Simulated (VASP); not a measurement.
# 1T-ZrS2 monolayer and its bilayer

What are the lattice, gap and band positions of 1T-ZrS2 monolayer, and what does a second sheet change?

Method: PBE with D3(BJ); plane waves and PAW (Zr_sv, S), in the first sound run; inputs show where later runs differ, in VASP 6.6.1.

Most raw output is cut from this account.

**1. The structure**

The cell holds 3 atoms: 1 Zr and 2 S. Cell: a = 3.680 Å, b = 3.680 Å, c = 22.000 Å, α = 90.0°, β = 90.0°, γ = 120.0°. Vacuum lies along c.

Structure file:

```cif
data_structure
_symmetry_space_group_name_H-M 'P 1'
_symmetry_Int_Tables_number 1
_cell_length_a 3.6800
_cell_length_b 3.6800
_cell_length_c 22.0000
_cell_angle_alpha 90.000
_cell_angle_beta 90.000
_cell_angle_gamma 120.000
_cell_volume 258.02
loop_
_atom_site_label
_atom_site_type_symbol
_atom_site_fract_x
_atom_site_fract_y
_atom_site_fract_z
_atom_site_occupancy
Zr1 Zr 0.00000 0.00000 0.50000 1
S2 S 0.33333 0.66667 0.43182 1
S3 S 0.66667 0.33333 0.56818 1
```

**2. Relaxing the monolayer**

The sheet's cell relaxes in its plane with the atoms, while the vacuum is kept.

File INCAR:

```
SYSTEM = ZrS2
PREC = Normal
ENCUT = 350
EDIFF = 1E-06
NELM = 120
ISMEAR = 0
SIGMA = 0.03
LREAL = .FALSE.
ALGO = Normal
GGA = PE
IVDW = 12
NBANDS = 18
LASPH = .TRUE.
LORBIT = 11
LWAVE = .FALSE.
LCHARG = .FALSE.
KPAR = 4
IBRION = 2
NSW = 50
ISIF = 3
EDIFFG = -0.015
POTIM = 0.4
IDIPOL = 3
LDIPOL = .TRUE.
DIPOL = 0.5 0.5 0.5
LATTICE_CONSTRAINTS = .TRUE. .TRUE. .FALSE.
```

File POSCAR:

```
ZrS2
1.0
    3.6800000000      0.0000000000      0.0000000000
   -1.8400000000      3.1869734859      0.0000000000
    0.0000000000      0.0000000000     22.0000000000
Zr S
1 2
Direct
    0.0000000000      0.0000000000      0.5000000000
    0.3333333333      0.6666666667      0.4318181818
    0.6666666667      0.3333333333      0.5681818182
```

File KPOINTS:

```
Automatic mesh
0
Gamma
9 9 1
0 0 0
```

PAW data sets: Zr_sv and S (PBE family, release 64).

On the command line:

```
$ mpirun -np 4 vasp_std
```

It took 33 s on 4 MPI ranks of AMD EPYC 7R43, shared host; peak memory 0.72 GiB.

The gap is read on the k-mesh alone, so it is an upper bound where the band edges lie off the mesh. The run keeps the 12 symmetry operations of its start, so it cannot find a distortion of lower symmetry.

Relaxation path:

| step | energy less that of the first step (eV) | largest force (eV/Å) | pressure (GPa) | volume (Å³) |
| --- | --- | --- | --- | --- |
| 1 | 0.0000 | 0.5909 | -1.07 | 258.02 |
| 2 | -0.0308 | 0.0458 | 0.37 | 247.23 |
| 3 | -0.0360 | 0.1367 | -0.05 | 250.11 |
| 4 | -0.0376 | 0.1002 | -0.04 | 250.81 |
| 5 | -0.0396 | 0.0035 | -0.02 | 252.78 |

```csv
cell as run,before,after,change
a (Å),3.680,3.642,-1.0 %
b (Å),3.680,3.642,-1.0 %
```

The atoms that moved most (Å, along periodic axes as changes of fractional coordinates times the final cell, across vacuum about the mean position):

```
atom     dx     dy      dz  length
  S2  0.000  0.000   0.038   0.038
  S3  0.000  0.000  -0.038   0.038
```

The relaxed structure:

```
Zr S
1.0
     3.64249    0.00000    0.00000
    -1.82125    3.15449    0.00000
     0.00000    0.00000   22.00000
Zr S
1 2
Direct
  0.00000 0.00000 0.50000
  0.33333 0.66667 0.43353
  0.66667 0.33333 0.56647
```

Numbers from this step:

```yaml
electronic_cycles: 65
electrons: 24
free_energy_toten: -22.16 eV
fermi_energy: -3.286 eV
metallic: no
dipole_moment: 0, 0, 0 e·Å
gap_on_the_k_mesh: 1.103 eV
least_direct_gap_on_the_k_mesh: 1.683 eV
```

The run ended after 5 ionic steps, 0.040 eV below its first step, once forces and stress met EDIFFG = -0.015.

**3. A second relaxation**

The plane waves were chosen for the start cell, so the relaxation is repeated from its end.

INCAR: that of step 2 with these lines changed.

```diff
@@ -18,3 +18,3 @@
 IBRION = 2
-NSW = 50
+NSW = 30
 ISIF = 3
```

File POSCAR:

```
ZrS2
1.0
    3.6424902635      0.0000000000      0.0000000000
   -1.8212451317      3.1544891012      0.0000000000
    0.0000000000      0.0000000000     22.0000000000
Zr S
1 2
Direct
    0.0000000000      0.0000000000      0.5000000000
    0.3333333333      0.6666666667      0.4335309668
    0.6666666667      0.3333333333      0.5664690332
```

KPOINTS is that of step 2.

On the command line:

```
$ mpirun -np 4 vasp_std
```

The job ended after 11 s (4 MPI ranks; peak memory 0.68 GiB; 38 s of CPU time).

Little changed from the start: no atom moved by 0.005 Å and no cell edge by 0.1 %.

Numbers from this step:

| Item | Value |
| --- | --- |
| electronic cycles | 21 |
| Fermi energy | -3.288 eV |
| least direct gap on the k-mesh | 1.682 eV |

The start already met the threshold, so nothing moved.

**4. Vacuum level and density of states**

A static run writes the electrostatic potential without exchange and correlation (LVHAR), which is flat in the vacuum and gives the level to count from. The dipole correction cancels the field that unlike faces would set up across the vacuum.

File INCAR:

```
SYSTEM = ZrS2
PREC = Normal
ENCUT = 350
EDIFF = 1E-06
NELM = 120
ISMEAR = 0
SIGMA = 0.03
LREAL = .FALSE.
ALGO = Fast
GGA = PE
IVDW = 12
NBANDS = 18
LASPH = .TRUE.
LORBIT = 11
LWAVE = .FALSE.
LCHARG = .TRUE.
IDIPOL = 3
LDIPOL = .TRUE.
DIPOL = 0.5 0.5 0.5
LVHAR = .TRUE.
LVACPOTAV = .TRUE.
NEDOS = 1500
LELF = .TRUE.
```

POSCAR is that of step 3.

KPOINTS is that of step 3.

File KPOINTS_OPT:

```
Line mode
14
Line-mode
Reciprocal
  0.00000000   0.00000000   0.00000000 GAMMA
  0.50000000   0.00000000   0.00000000 M

  0.50000000   0.00000000   0.00000000 M
  0.33333333   0.33333333   0.00000000 K

  0.33333333   0.33333333   0.00000000 K
  0.00000000   0.00000000   0.00000000 GAMMA
```

On the command line:

```
$ mpirun -np 4 vasp_std
```

Elapsed: 23 s, on 4 MPI ranks; peak memory 0.48 GiB.

Numbers from this step:

```
electronic cycles                                 : 24
Fermi energy                                      : -3.308 eV
least gap on mesh and path                        : 1.079 eV
least direct gap on mesh and path                 : 1.682 eV
vacuum levels                                     : 2.938, 2.938 eV
ionisation potentials of the upper and lower face : 6.380, 6.380 eV
electron affinities of the upper and lower face   : 5.301, 5.301 eV
```

Electronic bands along the path, in eV, zero at the valence-band top; v1 is the highest filled band, c1 the lowest empty one:

| point | v4 | v3 | v2 | v1 | c1 | c2 | c3 | c4 |
| --- | --- | --- | --- | --- | --- | --- | --- | --- |
| Γ | -2.61 | -0.90 | 0.00 | 0.00 | 1.68 | 1.68 | 2.55 | 5.22 |
| 0.54 of the way | -2.43 | -2.36 | -0.89 | -0.57 | 1.41 | 2.95 | 3.28 | 4.71 |
| M | -2.42 | -2.32 | -1.20 | -0.92 | 1.08 | 3.46 | 3.79 | 5.62 |
| 0.54 of the way | -2.27 | -2.12 | -1.89 | -1.29 | 1.88 | 3.36 | 3.42 | 5.06 |
| K | -3.12 | -1.87 | -1.87 | -1.60 | 2.45 | 3.17 | 3.17 | 5.36 |
| 0.54 of the way | -2.67 | -1.91 | -1.42 | -0.48 | 2.07 | 2.30 | 3.47 | 4.63 |
| Γ | -2.61 | -0.90 | 0.00 | 0.00 | 1.68 | 1.68 | 2.55 | 5.22 |

Of the projections kept (Zr, S), the largest for each band there; the rest of the weight can lie on other orbitals:

| point | v4 | v3 | v2 | v1 | c1 | c2 | c3 | c4 |
| --- | --- | --- | --- | --- | --- | --- | --- | --- |
| Γ | S 0.53 | S 0.99 | S 0.98 | S 0.98 | Zr 0.99 | Zr 0.99 | Zr 0.84 | Zr 0.62 |
| M | S 0.58 | S 0.65 | S 0.95 | S 0.94 | Zr 0.81 | Zr 1.00 | Zr 0.94 | Zr 0.71 |
| K | S 0.75 | S 0.74 | S 0.74 | S 0.92 | Zr 0.97 | Zr 0.80 | Zr 0.80 | Zr 0.84 |
| Γ | S 0.53 | S 0.99 | S 0.98 | S 0.98 | Zr 0.99 | Zr 0.99 | Zr 0.84 | Zr 0.62 |

Zero at the Fermi level. The planar average of the electrostatic potential by height:

height (Å), planar average of the electrostatic potential (eV) and a bar from the least value:
```
        0        6.2 ##############################
        1        6.2 ##############################
        2        6.2 ##############################
        3        6.2 ##############################
        4        6.2 ##############################
        5        6.2 ##############################
        6        6.2 ##############################
        7        6.2 ##############################
        8        5.9 ##############################
        9       -1.4 ###################
       10       -7.2 ##########
       11      -13.9 
       12       -7.2 ##########
       13       -1.4 ###################
       14        5.9 ##############################
       15        6.2 ##############################
       16        6.2 ##############################
       17        6.2 ##############################
       18        6.2 ##############################
       19        6.2 ##############################
       20        6.2 ##############################
       21        6.2 ##############################
```

Density of states in the PAW spheres, an atom over height of the layer and energy from the Fermi level.

Ten even steps from '_' (0.00 states/eV) to '@' (1.11 states/eV), each cell a mean:
```
______
______
::__::
++..++
**..**
**::**
--::--
@@@@@@
++**++
**++**
++==++
::::::
......
______
______
______
______
______
______
______
______
______
```
Columns: height of the layer (Å) from 9.5 to 12.5; rows upwards: energy from the Fermi level (eV) from -7.9 to 0.5.

Valence density in the ca plane at fractional y = 0.000, with atoms of Zr within 0.2 Å of it. It is the smooth field of the valence electrons, not physical close to the nuclei.

Values in e/Å³, 6 rows by 16 columns, each cell a mean:
```
0.0 0.0 0.0 0.0 0.0 0.0 0.0 0.2 2.8 2.0 0.1 0.0 0.0 0.0 0.0 0.0
0.0 0.0 0.0 0.0 0.0 0.0 0.1 0.2 0.5 0.4 0.2 0.0 0.0 0.0 0.0 0.0
0.0 0.0 0.0 0.0 0.0 0.0 0.1 0.4 0.2 0.2 0.3 0.1 0.0 0.0 0.0 0.0
0.0 0.0 0.0 0.0 0.0 0.0 0.1 0.3 0.2 0.2 0.3 0.1 0.0 0.0 0.0 0.0
0.0 0.0 0.0 0.0 0.0 0.0 0.0 0.2 1.0 0.7 0.2 0.0 0.0 0.0 0.0 0.0
0.0 0.0 0.0 0.0 0.0 0.0 0.0 0.2 3.5 2.5 0.1 0.0 0.0 0.0 0.0 0.0
```
Columns run along c (16.0 Å, from fractional 0.10 to 0.83 of the cell), rows up along a (3.6 Å). Atoms in or near the plane, at fractional coordinates: Zr at (0.50, 0.00).

ELF in the ca plane at fractional y = 0.000, with atoms of Zr within 0.2 Å of it. It is the smooth field of the valence electrons, not physical close to the nuclei.

Ten even steps from '0' (0.00) to '9' (0.80), each cell a mean:
```
00000000000000000000017999820000000000000000
00000000000000000123314898422321000000000000
00000000000000001357752233257753100000000000
00000000000000013689985212589986310000000000
00000000000000024799997424799997420001000000
00000000000100013689997313799986410000000000
00000000000000002468873111368874200000000000
00000000000000000134433576324531000000000000
00000000000000000011116999611110000000000000
00000000000000000000018989820000000000000000
```
Columns run along c (16.0 Å, from fractional 0.10 to 0.83 of the cell), rows up along a (3.6 Å). Atoms in or near the plane, at fractional coordinates: Zr at (0.50, 0.00).

The map of layer states is cut here 0.5 eV above the Fermi level, so it leaves out the states above that.

The vacuum level lies 6.38 eV above the highest filled level at the upper face; both faces agree, as the slab has next to no dipole.

The program found no field-free point at its default tolerance, but its printed level agrees with the flat part of the planar average.

**5. The slab in a field, field -0.1**

A field across the slab, with the atoms held, gives the electronic response: the dipole changes linearly with the field, and the energy has a linear term from the slab's own dipole and a quadratic one from its polarisability.

INCAR: that of step 4 with these lines changed.

```diff
@@ -15,3 +15,4 @@
 LWAVE = .FALSE.
-LCHARG = .TRUE.
+LCHARG = .FALSE.
+KPAR = 4
 IDIPOL = 3
@@ -19,5 +20,2 @@
 DIPOL = 0.5 0.5 0.5
-LVHAR = .TRUE.
-LVACPOTAV = .TRUE.
-NEDOS = 1500
-LELF = .TRUE.
+EFIELD = -0.1
```

POSCAR is that of step 4.

KPOINTS is that of step 4.

On the command line:

```
$ mpirun -np 4 vasp_std
```

The job ended after 13 s (4 MPI ranks; peak memory 0.67 GiB; 46 s of CPU time).

This step gave:

- Fermi energy: -3.145 eV
- dipole moment: 0, 0, -0.03008 e·Å

VASP counts the dipole in electrons times Å, so a positive number points the physical dipole along −c. A positive EFIELD is likewise a physical field along −c.

Energy at zero smearing: -22.16145 eV.

**6. The slab in a field, field 0.1**

INCAR: that of step 5 with these lines changed.

```diff
@@ -20,2 +20,2 @@
 DIPOL = 0.5 0.5 0.5
-EFIELD = -0.1
+EFIELD = 0.1
```

POSCAR is that of step 5.

KPOINTS is that of step 5.

On the command line:

```
$ mpirun -np 4 vasp_std
```

Elapsed: 13 s, on 4 MPI ranks; peak memory 0.69 GiB; 46 s of CPU time.

Numbers from this step:

```
Fermi energy  : -3.206 eV
dipole moment : 0, 0, 0.03009 e·Å
```

Energy at zero smearing: -22.16145 eV.

**7. With spin-orbit coupling**

This step: PBE with D3(BJ), spin-orbit coupling; plane waves and PAW (Zr_sv, S) (VASP 6.6.1).

For heavy elements spin-orbit coupling shifts the highest filled levels.

INCAR: that of step 6 with these lines changed.

```diff
@@ -11,5 +11,9 @@
 IVDW = 12
-NBANDS = 18
+LNONCOLLINEAR = .TRUE.
+MAGMOM = 0 0 0 0 0 0 0 0 0
+NBANDS = 36
+GGA_COMPAT = .FALSE.
 LASPH = .TRUE.
-LORBIT = 11
+LSORBIT = .TRUE.
+LMAXMIX = 4
 LWAVE = .FALSE.
@@ -20,2 +24 @@
 DIPOL = 0.5 0.5 0.5
-EFIELD = 0.1
```

POSCAR is that of step 6.

KPOINTS is that of step 6.

KPOINTS_OPT is that of step 4.

On the command line:

```
$ mpirun -np 4 vasp_ncl
```

The job ended after 94 s (4 MPI ranks; peak memory 1.6 GiB).

Numbers from this step:

```
free energy (TOTEN)               : -22.23 eV
Fermi energy                      : -3.108 eV
least gap on mesh and path        : 1.036 eV
least direct gap on mesh and path : 1.636 eV
dipole moment                     : 0, 0, 0 e·Å
```

On-site spin-orbit energy by atom:

```
atom  on-site spin-orbit energy (eV)
 Zr1                          -0.136
  S2                          -0.002
  S3                          -0.002
```

The electronic bands at the labelled points (eV, zero at the valence-band top; v1 is the highest filled band, c1 the lowest empty one):

| point | v4 | v3 | v2 | v1 | c1 | c2 | c3 | c4 |
| --- | --- | --- | --- | --- | --- | --- | --- | --- |
| Γ | -0.08 | -0.08 | 0.00 | 0.00 | 1.64 | 1.64 | 1.64 | 1.64 |
| 0.54 of the way | -0.94 | -0.94 | -0.61 | -0.61 | 1.37 | 1.37 | 2.90 | 2.90 |
| M | -1.26 | -1.26 | -0.96 | -0.96 | 1.04 | 1.04 | 3.41 | 3.41 |
| 0.54 of the way | -1.93 | -1.93 | -1.33 | -1.33 | 1.84 | 1.84 | 3.30 | 3.30 |
| K | -1.91 | -1.91 | -1.64 | -1.64 | 2.41 | 2.41 | 3.09 | 3.09 |
| 0.54 of the way | -1.46 | -1.46 | -0.52 | -0.52 | 2.03 | 2.03 | 2.26 | 2.26 |
| Γ | -0.08 | -0.08 | 0.00 | 0.00 | 1.64 | 1.64 | 1.64 | 1.64 |

On this path the gap is indirect, 1.04 eV, with the valence top at Γ and the conduction bottom at M. The least direct gap is 1.64 eV.

**8. A rigid stacking**

This step: PBE with D3(BJ); plane waves and PAW (Zr_sv, S) (VASP 6.6.1).

System of this step: bilayer of 1T-ZrS2 monolayer. The cell holds 6 atoms: 2 Zr and 4 S. Cell: a = 3.642 Å, b = 3.642 Å, c = 25.949 Å, α = 90.0°, β = 90.0°, γ = 120.0°. upper sheet same orientation, shifted by (0.00, 0.00). Vacuum lies along c.

Two rigid sheets are set at a typed distance in several high-symmetry stackings, to find where to start. The upper sheet is shifted or turned in the plane and never flipped over.

File INCAR:

```
SYSTEM = ZrS2
PREC = Normal
ENCUT = 350
EDIFF = 1E-05
NELM = 120
ISMEAR = 0
SIGMA = 0.03
LREAL = .FALSE.
ALGO = Fast
GGA = PE
IVDW = 12
NBANDS = 30
LASPH = .TRUE.
LORBIT = 11
LWAVE = .FALSE.
LCHARG = .FALSE.
KPAR = 4
IDIPOL = 3
LDIPOL = .TRUE.
DIPOL = 0.5 0.5 0.5
```

File POSCAR:

```
ZrS2
1.0
    3.6424902635      0.0000000000      0.0000000000
   -1.8212451317      3.1544891012      0.0000000000
    0.0000000000      0.0000000000     25.9492749216
Zr S
2 4
Direct
    0.0000000000      0.0000000000      0.3839151100
    0.0000000000      0.0000000000      0.6160848900
    0.3333333300      0.6666666700      0.3275621400
    0.6666666700      0.3333333300      0.4402680800
    0.3333333300      0.6666666700      0.5597319200
    0.6666666700      0.3333333300      0.6724378600
```

KPOINTS is that of step 7.

On the command line:

```
$ mpirun -np 4 vasp_std
```

The job ended after 24 s (4 MPI ranks; peak memory 0.79 GiB; 88 s of CPU time).

This step gave:

```
electronic cycles              : 26
electrons                      : 48
free energy (TOTEN)            : -44.58 eV
Fermi energy                   : -1.211 eV
gap on the k-mesh              : 1.041 eV
least direct gap on the k-mesh : 1.662 eV
```

Force by atom:

| atom | x (eV/Å) | y (eV/Å) | z (eV/Å) | size |
| --- | --- | --- | --- | --- |
| Zr1 | 0.0000 | 0.0000 | 0.0481 | 0.0481 |
| Zr2 | 0.0000 | 0.0000 | -0.0481 | 0.0481 |
| S3 | 0.0000 | 0.0000 | -0.0002 | 0.0002 |
| S4 | 0.0000 | 0.0000 | 0.0521 | 0.0521 |
| S5 | 0.0000 | 0.0000 | -0.0521 | 0.0521 |
| S6 | 0.0000 | 0.0000 | 0.0002 | 0.0002 |

Energy at zero smearing: -44.58178 eV.

**9. A rigid stacking**

INCAR is that of step 8.

File POSCAR:

```
ZrS2
1.0
    3.6424902635      0.0000000000      0.0000000000
   -1.8212451317      3.1544891012      0.0000000000
    0.0000000000      0.0000000000     25.9492749216
Zr S
2 4
Direct
    0.0000000000      0.0000000000      0.3839151100
    0.3333333300      0.6666666700      0.6160848900
    0.3333333300      0.6666666700      0.3275621400
    0.6666666700      0.3333333300      0.4402680800
    0.6666666700      0.3333333300      0.5597319200
    0.0000000000      1.0000000000      0.6724378600
```

KPOINTS is that of step 8.

On the command line:

```
$ mpirun -np 4 vasp_std
```

The job ended after 37 s (4 MPI ranks; peak memory 0.79 GiB).

Energy at zero smearing: -44.49435 eV.

**10. A rigid stacking**

INCAR is that of step 9.

File POSCAR:

```
ZrS2
1.0
    3.6424902635      0.0000000000      0.0000000000
   -1.8212451317      3.1544891012      0.0000000000
    0.0000000000      0.0000000000     25.9492749216
Zr S
2 4
Direct
    0.0000000000      0.0000000000      0.3839151100
    0.6666666700      0.3333333300      0.6160848900
    0.3333333300      0.6666666700      0.3275621400
    0.6666666700      0.3333333300      0.4402680800
    1.0000000000      0.0000000000      0.5597319200
    0.3333333300      0.6666666700      0.6724378600
```

KPOINTS is that of step 9.

On the command line:

```
$ mpirun -np 4 vasp_std
```

It took 22 s on 4 MPI ranks; peak memory 0.8 GiB.

Energy at zero smearing: -44.56276 eV.

**11. A rigid stacking**

INCAR is that of step 10.

File POSCAR:

```
ZrS2
1.0
    3.6424902635      0.0000000000      0.0000000000
   -1.8212451317      3.1544891012      0.0000000000
    0.0000000000      0.0000000000     25.9492749216
Zr S
2 4
Direct
    0.0000000000      0.0000000000      0.3839151100
    0.0000000000      0.0000000000      0.6160848900
    0.3333333300      0.6666666700      0.3275621400
    0.6666666700      0.3333333300      0.4402680800
    0.6666666700      0.3333333300      0.5597319200
    0.3333333300      0.6666666700      0.6724378600
```

KPOINTS is that of step 10.

On the command line:

```
$ mpirun -np 4 vasp_std
```

It took 26 s on 4 MPI ranks; peak memory 0.75 GiB.

Energy at zero smearing: -44.49488 eV.

**12. A rigid stacking**

INCAR is that of step 11.

File POSCAR:

```
ZrS2
1.0
    3.6424902635      0.0000000000      0.0000000000
   -1.8212451317      3.1544891012      0.0000000000
    0.0000000000      0.0000000000     25.9492749216
Zr S
2 4
Direct
    0.0000000000      0.0000000000      0.3839151100
    0.3333333300      0.6666666700      0.6160848900
    0.3333333300      0.6666666700      0.3275621400
    0.6666666700      0.3333333300      0.4402680800
    0.0000000000      1.0000000000      0.5597319200
    0.6666666700      0.3333333300      0.6724378600
```

KPOINTS is that of step 11.

On the command line:

```
$ mpirun -np 4 vasp_std
```

It took 22 s on 4 MPI ranks; peak memory 0.75 GiB; 80 s of CPU time.

Energy at zero smearing: -44.57202 eV.

[end of part 1 of 2]

[Lines on the potential files, build, host, timing and source positions are cut from VASP's logs without a mark.]

[Logs are printed without paths, hosts, clocks, repeated set-up lines and the standing remarks that a program may print on its own settings, such as how far it seeks lower states.]

[Hosts, paths, dates, database ids (printed as entryN), source tags and the programs' standing remarks are cut or masked in the printed files.]

[Runs that stopped without an error message from VASP are left out.]

[In band tables of VASP the shares of atoms and orbitals are scaled to a sum of 1 inside the atoms' spheres.]
